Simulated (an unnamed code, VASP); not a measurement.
# WS2: VASP beside the unnamed code, part 2 of 2

One calculation is typed for both programs; each brings its own data sets and cutoff. How far apart do they land? The cell is taken from a series of runs on this material, whose earlier steps may have relaxed, scaled, displaced or heated it; both programs get it as it stands.

VASP 6.6.1 and the unnamed code.

So far: Set-up; VASP: single point, PBEsol; the unnamed code: single point, PBEsol.

## 4. Side by side

Known differences besides the potentials themselves: the unnamed code cuts the interaction across the vacuum, VASP repeats the sheet with a dipole correction; the data sets differ in valence electrons: 78 a cell in the unnamed code, 54 in VASP; the data sets hold 78 valence electrons in the unnamed code (PAW soft_1 files) and 54 in VASP; the cutoff is 420 eV in the unnamed code and 520 eV in VASP; the unnamed code makes its cores anew for this functional, VASP keeps those of its PBE data sets. Total energies have different zeros and are not compared.

Forces (eV/Å; atoms numbered as in POSCAR):

| atom | unnamed code x, y, z | VASP x, y, z |
| --- | --- | --- |
| W1 | -0.539, -0.666, 0.180 | -0.538, -0.675, 0.184 |
| W2 | 0.847, -0.134, 0.180 | 0.853, -0.129, 0.184 |
| W3 | -0.307, 0.800, 0.180 | -0.315, 0.804, 0.184 |
| S4 | 0.000, 0.000, -0.449 | 0.000, 0.000, -0.466 |
| S5 | 0.000, 0.000, -0.232 | 0.000, 0.000, -0.250 |
| S6 | 0.000, 0.000, -0.224 | 0.000, 0.000, -0.248 |
| S7 | -0.039, 0.046, 0.122 | -0.046, 0.046, 0.138 |
| S8 | 0.059, 0.011, 0.122 | 0.063, 0.017, 0.138 |
| S9 | -0.020, -0.056, 0.122 | -0.017, -0.063, 0.138 |

The forces differ by 9.3 meV/Å r.m.s., which is 2.9 % of the r.m.s. force of 0.32 eV/Å (both taken over all components).

## 5. VASP: single point, PBEsol

A single point gives forces, pressure and levels at one fixed geometry, so differences don't come from the geometry; what else differs is listed under the comparison.

The input, INCAR:

```
SYSTEM = WS2
PREC = Accurate
ENCUT = 520
EDIFF = 1E-06
NELM = 120
ISMEAR = 1
SIGMA = 0.2
LREAL = .FALSE.
ALGO = Normal
GGA = PS
NBANDS = 36
LASPH = .TRUE.
LORBIT = 11
LWAVE = .FALSE.
LCHARG = .FALSE.
ISIF = 2
LDIPOL = .TRUE.
IDIPOL = 3
DIPOL = 0.5 0.5 0.339
LVHAR = .TRUE.
GGA_COMPAT = .FALSE.
EFERMI = MIDGAP
NELMDL = -8
KPAR = 2
```

The input, POSCAR:

```
WS2
1.0
    4.7179496554      2.7239095036      0.0000000000
    0.0000000000      5.4478190071      0.0000000000
    0.0000000000      0.0000000000     29.5040000000
W S
3 6
Direct
    0.9666822442      0.9884053253      0.3389370933
    0.3782439900      0.3000181655      0.3389370933
    0.6550694040      0.7115799113      0.3389370933
    0.9999985461      0.3333344674      0.3889020805
    0.3333318794      0.6666678007      0.3913195234
    0.6666652127      0.0000011340      0.3982641497
    0.3225359623      0.0027885201      0.2850455545
    0.6694525988      0.3413429984      0.2850455545
    0.0080070771      0.6558718836      0.2850455545
```

The input, KPOINTS:

```
Automatic mesh
0
Gamma
9 9 1
0 0 0
```

The projector-augmented-wave data sets are W and S (PBE family, release 64).

On the command line:

```bash
$ mpirun -np 2 vasp_std
```

Numbers of over 12 decimals in the logs are rounded to 6 here.

What it wrote:

```text
[banner, memory and clock lines left out]
running    2 mpi-ranks, on    1 nodes
[...]
[... a notice as in an earlier step ...]

 LDA part: xc-table for (Slater+PW92), standard interpolation
 POSCAR, INCAR and KPOINTS ok, starting setup
[...]
entering main loop
       N       E                     dE             d eps       ncg     rms          rms(c)
DAV:   1     0.456420165485E+03    0.45642E+03   -0.17351E+04  1080   0.108E+03
DAV:   2     0.674264716053E+01   -0.44968E+03   -0.43269E+03  1744   0.212E+02
DAV:   3    -0.751246825920E+02   -0.81867E+02   -0.81362E+02  1308   0.102E+02
DAV:   4    -0.778095471682E+02   -0.26849E+01   -0.26676E+01  1464   0.233E+01
[...]
DAV:  29    -0.736099688874E+02   -0.10815E-05   -0.26144E-08   708   0.540E-04    0.401E-04
DAV:  30    -0.736099706692E+02   -0.17817E-05   -0.42034E-08   776   0.581E-04    0.310E-04
DAV:  31    -0.736099710681E+02   -0.39893E-06   -0.12387E-08   696   0.336E-04
   1 F= -.73609971E+02 E0= -.73614917E+02  d E =0.148386E-01
```

Hardware: 2 MPI ranks of AMD EPYC 7R43 (Zen 3), shared host.

Parts of OUTCAR (step 5):

```text
  Total        4.4352873      4.4352873     -2.9453300     -0.0000000      0.0000000      0.0000000
  in kB        9.3707741      9.3707741     -6.2228263     -0.0000001      0.0000000      0.0000000
  external PRESSURE =       4.1729073 kB  Pullay stress =       0.0000000 kB

 POSITION                                       TOTAL-FORCE (eV/Angst)
 -----------------------------------------------------------------------------------
      4.56076      8.01781     10.00000         0.285499     -0.027861      0.247382
      1.78454      2.66475     10.00000        -0.118621      0.261180      0.247382
      3.09058      5.66091     10.00000        -0.166878     -0.233319      0.247382
      4.71794      4.53985     11.47417         0.000000     -0.000000     -0.580449
      1.57264      4.53985     11.54549        -0.000000     -0.000000     -0.250083
      3.14529      1.81594     11.75039         0.000000     -0.000000     -0.446827
      1.52171      0.89375      8.40998        -0.108306      0.119582      0.178404
      3.15844      3.68310      8.40998         0.157714      0.034005      0.178404
      0.03778      3.59488      8.40998        -0.049408     -0.153587      0.178404
 -----------------------------------------------------------------------------------
    total drift:                               -0.000000      0.000000     -0.000288

  FREE ENERGIE OF THE ION-ELECTRON SYSTEM (eV)
  ---------------------------------------------------
  free  energy   TOTEN  =       -73.6099710681 eV

  energy  without entropy=      -73.6248096935  energy(sigma->0) =      -73.61491728

[... 2 parts as in an earlier step ...]

[... 1 further part left out ...]
[key lines of the parts left out:]
E-fermi :  -2.5221
```

The run ends at a pressure of 0.42 GPa, with forces up to 0.58 eV/Å.

## 6. The unnamed code: single point, PBEsol

The same cell, functional, mesh and smearing now go to the unnamed code, which takes its cutoff from its data sets.

The cell is taken from a series of runs on this material, whose earlier steps may have relaxed, scaled, displaced or heated it; both programs get it as it stands.

The input, input.yaml:

```yaml
crystal:
  lattice:
    - [4.7179496554, 2.7239095036, 0.0]
    - [0.0, 5.4478190071, 0.0]
    - [0.0, 0.0, 29.504]
  atoms:
    - { symbol: W, position: [-0.0333174275, -0.0115946352, 0.3389370956] }
    - { symbol: W, position: [0.3782447256, 0.3000175088, 0.3389370849] }
    - { symbol: W, position: [0.6550694435, 0.7115795435, 0.3389370993] }
    - { symbol: S, position: [1.0000000313, 0.3333333092, 0.3889020805] }
    - { symbol: S, position: [0.3333333845, 0.6666664878, 0.3913195234] }
    - { symbol: S, position: [0.6666665842, 1.000000203, 0.3982641497] }
    - { symbol: S, position: [0.3225374432, 0.0027872988, 0.2850456311] }
    - { symbol: S, position: [0.6694541761, 0.341341664, 0.2850456443] }
    - { symbol: S, position: [0.0080086712, 0.6558706456, 0.2850453882] }
  periodic: [true, true, false]
kpoints:
  mp_grid: { grid: [9, 9, 1] }
hamiltonian:
  xc: pbesol
  pseudopotentials: { kind: paw, paw: { folder: soft_1 }, xc_functional: pbe }
scf:
  occupations: { method: methfessel_paxton, width: 0.2 }
output:
  forces: true
  stress: true
  eigenvalues: true
```

On the command line:

```bash
$ dft run input.yaml --threads 4 --pin off --max-ram 16384MiB --backend cpu --events-out ev --progress --plain --runs-dir out
```

What it wrote:

```text
[...]
Crystal: 9 atoms, lattice volume = 758.328 Å³
Basis set: ecut = 420 eV, 14757 PW (Γ), exchange–correlation on 80×80×400 points (8 copies of the dense FFT grid, shifted against one another)
Bands: 48, of which v1, the nominal top of the filled ones, is band 39 counted from 1 (38 counted from 0)
Symmetry: 3 space group operations
[...]
k-point 1: bands = [... 35 lower, -6.0974, -6.0142, -5.5911, -5.3394, -4.8291, -4.3945, -4.2902, -3.2842, ... 5 higher]
  k-point 2: bands = [... 35 lower, -6.5362, -6.3171, -5.8597, -5.4081, -4.7737, -4.2506, -4.0492, -2.9568, ... 5 higher]
  k-point 14: bands = [... 35 lower, -7.0725, -6.5993, -6.5678, -6.5589, -4.5618, -3.9064, -3.8968, -2.8061, ... 5 higher]
  ° read free of the cell's end (the report's vacuum.weakly_bound_levels)
[key lines of the parts left out:]
SCF converged after 11 iterations
Free energy (F): -36087.895184 eV
Fermi energy:    -5.113719 eV
P = ½ c Tr σ = 3.1628 N/m
```

Run time: 18 s. Hardware: 4 threads of Arm Neoverse V1, shared host; peak memory 1.3 GiB.

## 7. Side by side

Compared:

| quantity | unnamed code | VASP | difference |
| --- | --- | --- | --- |
| gap on the k mesh (eV) | 0.403 | 0.372 | +0.031 |

Forces (eV/Å; atoms numbered as in POSCAR):

| atom | unnamed code x, y, z | VASP x, y, z |
| --- | --- | --- |
| W1 | 0.320, 0.002, 0.246 | 0.285, -0.028, 0.247 |
| W2 | -0.162, 0.276, 0.246 | -0.119, 0.261, 0.247 |
| W3 | -0.158, -0.278, 0.246 | -0.167, -0.233, 0.247 |
| S4 | 0.000, 0.000, -0.575 | 0.000, 0.000, -0.580 |
| S5 | 0.000, 0.000, -0.249 | 0.000, 0.000, -0.250 |
| S6 | 0.000, 0.000, -0.425 | 0.000, 0.000, -0.447 |
| S7 | -0.092, 0.121, 0.170 | -0.108, 0.120, 0.178 |
| S8 | 0.150, 0.020, 0.170 | 0.158, 0.034, 0.178 |
| S9 | -0.058, -0.140, 0.170 | -0.049, -0.154, 0.178 |

The forces differ by 17 meV/Å r.m.s., which is 8.0 % of the r.m.s. force of 0.21 eV/Å (both taken over all components). A gap on the mesh is an upper bound, since the band edges may lie between its points; neither run holds spin-orbit coupling, which can move the band edges of a compound of W.

## 8. Further runs

Further runs change the set-up of one program: the unnamed code's method, potentials or start, or VASP's data sets, cutoff or form of LDA. The table gives the unnamed code less VASP for each quantity, since a change that brings one quantity closer may part another.

| run | r.m.s. force difference (meV/Å) | gap on the k mesh (eV) |
| --- | --- | --- |
| as above | 17 | 0.031 |
| VASP with the data sets W_sv and S and a cutoff of 400 eV | 12 | -2.3e-4 |

## 9. VASP: single point, PBEsol

With cell and atoms fixed, the geometry can't cause a difference; cores, projectors, grids and the points listed under the comparison can.

INCAR: that of step 5 with these lines changed.

```diff
@@ -21,3 +21,2 @@
 GGA_COMPAT = .FALSE.
-EFERMI = MIDGAP
 NELMDL = -8
```

The input, POSCAR:

```
WS2
1.0
    4.7179496554      2.7239095036      0.0000000000
    0.0000000000      5.4478190071      0.0000000000
    0.0000000000      0.0000000000     29.5040000000
W S
3 6
Direct
    0.9515378097      0.9831350186      0.3389370932
    0.3986579249      0.2848749073      0.3389370932
    0.6497979210      0.7319950225      0.3389370932
    0.9999978852      0.3333349828      0.3871172844
    0.3333312186      0.6666683162      0.3906335649
    0.6666645519      0.0000016495      0.4007348396
    0.3176280664      0.0040560292      0.2850455545
    0.6707189316      0.3449837553      0.2850455545
    0.0116466577      0.6509651640      0.2850455545
```

KPOINTS is that of step 5.

On the command line:

```bash
$ mpirun -np 2 vasp_std
```

What it wrote:

```text
[... set-up lines as in an earlier step ...]
 entering main loop
       N       E                     dE             d eps       ncg     rms          rms(c)
DAV:   1     0.458673803845E+03    0.45867E+03   -0.17355E+04  1080   0.108E+03
DAV:   2     0.700912333679E+01   -0.45166E+03   -0.43513E+03  1744   0.212E+02
DAV:   3    -0.746200788519E+02   -0.81629E+02   -0.81062E+02  1320   0.102E+02
DAV:   4    -0.772698551568E+02   -0.26498E+01   -0.26305E+01  1440   0.232E+01
[...]
DAV:  27    -0.731994380741E+02   -0.98520E-05   -0.31361E-07   940   0.165E-03    0.702E-04
DAV:  28    -0.731994407247E+02   -0.26506E-05   -0.90270E-08   752   0.951E-04    0.116E-03
DAV:  29    -0.731994413314E+02   -0.60671E-06   -0.24391E-08   668   0.482E-04
   1 F= -.73199441E+02 E0= -.73205071E+02  d E =0.168893E-01
```

From OUTCAR (step 9):

```text
  Total        9.5075681      9.5075681     -3.2539657      0.0000000      0.0000000      0.0000000
  in kB       20.0873735     20.0873735     -6.8749046      0.0000001      0.0000000      0.0000000
  external PRESSURE =      11.0999475 kB  Pullay stress =       0.0000000 kB

 POSITION                                       TOTAL-FORCE (eV/Angst)
 -----------------------------------------------------------------------------------
      4.48931      7.94784     10.00000         2.460921      1.535483      0.365964
      1.88085      2.63786     10.00000        -2.560227      1.363478      0.365964
      3.06571      5.75777     10.00000         0.099307     -2.898961      0.365964
      4.71794      4.53985     11.42151        -0.000000      0.000000     -0.646586
      1.57264      4.53985     11.52525        -0.000000      0.000000     -0.215071
      3.14529      1.81594     11.82328        -0.000000      0.000000     -0.677796
      1.49855      0.88729      8.40998        -0.210880      0.235203      0.147187
      3.16442      3.70639      8.40998         0.309132      0.065026      0.147187
      0.05495      3.57806      8.40998        -0.098252     -0.300229      0.147187
 -----------------------------------------------------------------------------------
    total drift:                               -0.000000     -0.000001      0.000333

  FREE ENERGIE OF THE ION-ELECTRON SYSTEM (eV)
  ---------------------------------------------------
  free  energy   TOTEN  =       -73.1994413314 eV

  energy  without entropy=      -73.2163306770  energy(sigma->0) =      -73.20507111

[... 2 parts as in an earlier step ...]

[... 1 further part left out ...]
[key lines of the parts left out:]
E-fermi :  -2.6664
```

The run ends at a pressure of 1.11 GPa, with forces up to 2.9 eV/Å.

## 10. The unnamed code: single point, PBEsol

The same cell, functional, mesh and smearing now go to the unnamed code, which takes its cutoff from its data sets.

The cell is taken from a series of runs on this material, whose earlier steps may have relaxed, scaled, displaced or heated it; both programs get it as it stands.

The input, input.yaml:

```yaml
crystal:
  lattice:
    - [4.7179496554, 2.7239095036, 0.0]
    - [0.0, 5.4478190071, 0.0]
    - [0.0, 0.0, 29.504]
  atoms:
    - { symbol: W, position: [-0.0484617127, -0.016864924, 0.3389370966] }
    - { symbol: W, position: [0.3986589948, 0.2848739522, 0.3389370811] }
    - { symbol: W, position: [0.6497979784, 0.7319944876, 0.338937102] }
    - { symbol: S, position: [1.0000000455, 0.3333332982, 0.3871172844] }
    - { symbol: S, position: [0.3333334078, 0.6666664064, 0.3906335649] }
    - { symbol: S, position: [0.6666665467, 1.0000002953, 0.4007348396] }
    - { symbol: S, position: [0.3176302204, 0.0040542528, 0.2850456659] }
    - { symbol: S, position: [0.6707212259, 0.3449818143, 0.2850456851] }
    - { symbol: S, position: [0.0116489763, 0.6509633633, 0.2850453125] }
  periodic: [true, true, false]
kpoints:
  mp_grid: { grid: [9, 9, 1] }
hamiltonian:
  xc: pbesol
  pseudopotentials: { kind: paw, paw: { folder: soft_1 }, xc_functional: pbe }
scf:
  occupations: { method: methfessel_paxton, width: 0.2 }
output:
  forces: true
  stress: true
  eigenvalues: true
  write_density: true
  write_potential: true
  elf: true
  volumetric_format: npy
```

On the command line:

```bash
$ dft run input.yaml --threads 4 --pin off --max-ram 16384MiB --backend cpu --events-out ev --progress --plain --runs-dir out
```

What it wrote:

```text
[...]
k-point 0: bands = [... 35 lower, -6.1272, -6.1272, -5.3408, -5.3408, -5.1121, -4.1749, -4.1749, -3.2320, ... 5 higher]
  k-point 1: bands = [... 35 lower, -6.2447, -6.1703, -5.7587, -5.4560, -4.9567, -4.1123, -4.0279, -3.0579, ... 5 higher]
  k-point 2: bands = [... 35 lower, -6.7346, -6.3507, -6.0709, -5.6265, -4.8422, -4.0319, -3.8054, -2.7852, ... 5 higher]
  k-point 14: bands = [... 35 lower, -7.1751, -6.5639, -6.3575, -6.3265, -4.9279, -3.9284, -3.8643, -2.5961, ... 5 higher]
[key lines of the parts left out:]
SCF converged after 11 iterations
Free energy (F): -36087.452995 eV
Fermi energy:    -5.055716 eV
P = ½ c Tr σ = 6.3875 N/m
```

Elapsed: 28 s, on 4 threads of Arm Neoverse V1, shared host; peak memory 1.4 GiB.

## 11. Differences

Forces (eV/Å; atoms numbered as in POSCAR):

| atom | unnamed code x, y, z | VASP x, y, z |
| --- | --- | --- |
| W1 | 2.605, 1.615, 0.352 | 2.461, 1.535, 0.366 |
| W2 | -2.701, 1.448, 0.352 | -2.560, 1.363, 0.366 |
| W3 | 0.096, -3.064, 0.352 | 0.099, -2.899, 0.366 |
| S4 | 0.000, 0.000, -0.634 | 0.000, 0.000, -0.647 |
| S5 | 0.000, 0.000, -0.206 | 0.000, 0.000, -0.215 |
| S6 | 0.000, 0.000, -0.678 | 0.000, 0.000, -0.678 |
| S7 | -0.189, 0.233, 0.154 | -0.211, 0.235, 0.147 |
| S8 | 0.297, 0.047, 0.154 | 0.309, 0.065, 0.147 |
| S9 | -0.107, -0.281, 0.154 | -0.098, -0.300, 0.147 |

The forces differ by 56 meV/Å r.m.s., which is 5.6 % of the r.m.s. force of 1.00 eV/Å (both taken over all components). Our record labels this cell a metal in the unnamed code alone; each run is judged by its own test, so with a small gap or wide smearing the label says little about the levels.

## 12. What came out

| Property | Result |
| --- | --- |
| r.m.s. force difference (single point, PBEsol) | 2.9 % of the r.m.s. force |
| r.m.s. force difference (single point, PBEsol) | 8.0 % of the r.m.s. force |
| r.m.s. force difference (single point, PBEsol) | 5.6 % of the r.m.s. force |

In words: The r.m.s. force difference is 8.0 % of the r.m.s. force (single point, PBEsol), beyond the 3 % picked in this series as the mark of a large difference. Single point, PBEsol, VASP with the data sets W_sv and S and a cutoff of 400 eV: r.m.s. force difference goes from 17 to 12 meV/Å; the difference in gap on the k mesh goes from 0.031 to -2.3e-4 eV. What causes the difference of the single point, PBEsol pair stays open here. 3 further runs of this series are not shown here. Such differences can come from data sets, numerical settings and the points named under the comparisons, not from the functional's error against experiment.

[Lines on the potential files, build, host, timing and source positions are cut from VASP's logs without a mark.]

[Logs are printed without paths, hosts, clocks, repeated set-up lines and the standing remarks that a program may print on its own settings, such as how far it seeks lower states.]

[Hosts, paths, dates, database ids (printed as entryN), source tags and the programs' standing remarks are cut or masked in the printed files.]
